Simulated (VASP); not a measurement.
These are PBE GGA, VASP's PBE PAW potentials (set 64) (plane waves; VASP) values and carry that method's errors.

VASP ran on this input.

INCAR:
```
LMAXMIX = 4   # l cut-off of mixed one-centre charges
LCHARG = .FALSE.
SYSTEM = GaAs, (111) planes slid
NELMIN = 4
ISMEAR = 0   # Gaussian
SYMPREC = 1E-4
NSW = 40   # most ionic steps
LREAL = Auto
ENCUT = 400
EDIFFG = -0.03   # ionic stop
EDIFF = 1E-5   # SCF stop (eV)
PREC = Normal
ALGO = Normal   # blocked Davidson
SIGMA = 0.05   # width (eV)
NELM = 100
LASPH = .TRUE.   # aspherical one-centre terms
GGA = PE   # PBE
ISIF = 2
IBRION = 2
LWAVE = .TRUE.
```

File POSCAR:
```
GaAs, (111) planes slid
1.0
  3.9951530000   0.0000000000   0.0000000000
 -1.9975770000   3.4599040000   0.0000000000
  1.9975770000   1.1533010000  19.5721740000
Ga As
6 6
Cart
 -0.0000019975   0.0000011533   0.0019572174
  1.9975784421   1.1533001244   3.2639927415
 -0.0000021086   2.3066014022   6.5260086933
  0.0000003334  -0.0000001667   9.7880442174
  1.9975787754   1.1533022644  13.0500797415
 -0.0000017753   2.3066035422  16.3120956933
  0.0000000834  -0.0000000417   2.4484789674
  1.9975785254   1.1533023894   5.7105144915
 -0.0000020253   2.3066036672   8.9725304433
  1.9975784143   3.4599026383  12.2345659674
  1.9975768612   1.1533010694  15.4966014915
  0.0000003056   2.3066023472  18.7586174433
```

File KPOINTS:
```
Automatic mesh
0
Gamma
6 6 1
0 0 0
```

POTCAR, in this order: Ga As (PBE.64 set). Program: vasp_std.

What VASP printed:

### OSZICAR
```
       N       E                     dE             d eps       ncg     rms          rms(c)
DAV:   1     0.179320584809E+03    0.17932E+03   -0.15750E+04   806   0.104E+03
DAV:   2    -0.343700746036E+02   -0.21369E+03   -0.20584E+03  1017   0.174E+02
DAV:   3    -0.501886252517E+02   -0.15819E+02   -0.15570E+02  1028   0.494E+01
DAV:   4    -0.504758940375E+02   -0.28727E+00   -0.28457E+00   982   0.716E+00
DAV:   5    -0.504823098507E+02   -0.64158E-02   -0.64099E-02   968   0.980E-01    0.955E+00
DAV:   6    -0.496109339868E+02    0.87138E+00   -0.12249E+00   974   0.370E+00    0.562E+00
DAV:   7    -0.494140381624E+02    0.19690E+00   -0.97168E-01   989   0.339E+00    0.100E+00
DAV:   8    -0.494026151279E+02    0.11423E-01   -0.11921E-01   935   0.125E+00    0.284E-01
DAV:   9    -0.494048721636E+02   -0.22570E-02   -0.73252E-03   953   0.416E-01    0.967E-02
DAV:  10    -0.494049259288E+02   -0.53765E-04   -0.12595E-04   991   0.495E-02    0.466E-02
DAV:  11    -0.494051481691E+02   -0.22224E-03   -0.30760E-04   890   0.805E-02    0.178E-02
DAV:  12    -0.494051503990E+02   -0.22299E-05   -0.39192E-06   662   0.918E-03
   1 F= -.49405150E+02 E0= -.49405150E+02  d E =-.494052E+02
       N       E                     dE             d eps       ncg     rms          rms(c)
DAV:   1    -0.494054588554E+02   -0.31069E-03   -0.12257E-02   848   0.451E-01    0.356E-02
DAV:   2    -0.494055248483E+02   -0.65993E-04   -0.78793E-04   989   0.110E-01    0.143E-02
DAV:   3    -0.494055224824E+02    0.23659E-05   -0.26502E-05   799   0.278E-02    0.814E-03
DAV:   4    -0.494055227531E+02   -0.27070E-06   -0.10304E-05   550   0.146E-02
   2 F= -.49405523E+02 E0= -.49405523E+02  d E =-.372354E-03
       N       E                     dE             d eps       ncg     rms          rms(c)
DAV:   1    -0.494055676156E+02   -0.45133E-04   -0.40841E-03   848   0.261E-01    0.213E-02
DAV:   2    -0.494055892433E+02   -0.21628E-04   -0.25868E-04   989   0.629E-02    0.844E-03
DAV:   3    -0.494055883671E+02    0.87626E-06   -0.78758E-06   592   0.161E-02    0.487E-03
DAV:   4    -0.494055885210E+02   -0.15389E-06   -0.45413E-06   473   0.973E-03
   3 F= -.49405589E+02 E0= -.49405589E+02  d E =-.438122E-03
       N       E                     dE             d eps       ncg     rms          rms(c)
DAV:   1    -0.494057732831E+02   -0.18492E-03   -0.46109E-03   848   0.286E-01    0.232E-02
DAV:   2    -0.494057934188E+02   -0.20136E-04   -0.29107E-04  1013   0.678E-02    0.123E-02
DAV:   3    -0.494057930362E+02    0.38258E-06   -0.18489E-05   633   0.201E-02    0.605E-03
DAV:   4    -0.494057926590E+02    0.37728E-06   -0.26631E-06   480   0.743E-03
   4 F= -.49405793E+02 E0= -.49405793E+02  d E =-.204138E-03
```

File OUTCAR:
```
------------------------ aborting loop because EDIFF is reached ----------------------------------------
  FORCE on cell =-STRESS in cart. coord.  units (eV):
  Direction    XX          YY          ZZ          XY          YZ          ZX
  --------------------------------------------------------------------------------------
  Total        6.8963380      6.8963380      7.1685686     -0.0000010     -0.0000001      0.0000002
  in kB       40.8406446     40.8406448     42.4528151     -0.0000059     -0.0000007      0.0000014
  external PRESSURE =      41.3780348 kB  Pullay stress =       0.0000000 kB
  volume of cell :      270.54
      direct lattice vectors                 reciprocal lattice vectors
     3.995153000  0.000000000  0.000000000     0.250303305  0.144512716 -0.034061969
    -1.997577000  3.459904000  0.000000000     0.000000000  0.289025360 -0.017030977
     1.997577000  1.153301000 19.572174000     0.000000000  0.000000000  0.051092945
  FREE ENERGIE OF THE ION-ELECTRON SYSTEM (eV)
  ---------------------------------------------------
  free  energy   TOTEN  =       -49.4057926590 eV

  energy  without entropy=      -49.4057926590  energy(sigma->0) =      -49.40579266

 reached required accuracy - stopping structural energy minimisation
```
(Selected blocks of OUTCAR.)

File CONTCAR:
```
GaAs, (111) planes slid
   1.00000000000000
     3.9951530000000002    0.0000000000000000    0.0000000000000000
    -1.9975769999999999    3.4599039999999999    0.0000000000000000
     1.9975769999999999    1.1533009999999999   19.5721740000000004
  Ga              As
     6     6
Direct
     0.9999238549230467    0.9999624274615221    0.0001137176154313
     0.5553569778111918    0.2776779889055936    0.1669650332832146
     0.1110180857134643    0.5555090428567357    0.3334718714298025
     0.6665816572219522    0.8332908286109761    0.5001275141670787
     0.2221975986286742    0.1110987993143371    0.6667046020569861
     0.7778453609253068    0.3889231804626521    0.8332314586120341
     0.9163995249726126    0.9581997624863061    0.1254007125410884
     0.4722187383516183    0.2361093691758092    0.2916728924725701
     0.0276587598701689    0.5138298799350832    0.4585113601947408
     0.5832774549602500    0.7916382274801226    0.6250843175596275
     0.1390534715849865    0.0695267357924968    0.7914197926225167
     0.6943355150367195    0.3471677575183598    0.9584967274449205
```

The cell is a supercell, built from GaAs (zinc blende).
